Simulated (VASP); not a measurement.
Here is the system:

```
Ga2SrH2
1.0
    4.37736     0.00000     0.00000
   -2.18868     3.79090     0.00000
    0.00000     0.00000     4.72110
Sr Ga H
1 2 2
Direct
  0.00000   0.00000   0.00000
  0.33333   0.66667   0.46321
  0.66667   0.33333   0.53679
  0.33333   0.66667   0.10783
  0.66667   0.33333   0.89217
```

The numbers are results of PBE GGA, VASP's PBE PAW potentials (set 64) (plane waves; VASP), not measurements. Settings: 225 eV cut-off, 7×7×6 Γ-centred mesh, first-order Methfessel-Paxton smearing of 0.10 eV, potentials Sr_sv Ga_d H.

At this cut-off the stress carries a Pulay error, which pulls relaxed volumes low.

Question: Give the stress tensor in GPa (positive for a compressed cell).

Answer: 
```
-12.01    0.00    0.00
  0.00  -12.01    0.00
  0.00    0.00  -11.71
```
The pressure is its mean diagonal, -11.91 GPa.

The structure comes from a computed database's Ga2SrH2 entry (P-3m1); how it stands against other phases isn't given here. The cell was not relaxed at this level. The run is one of a series of settings (ENCUT = 225 against the base run), some of them coarse on purpose.
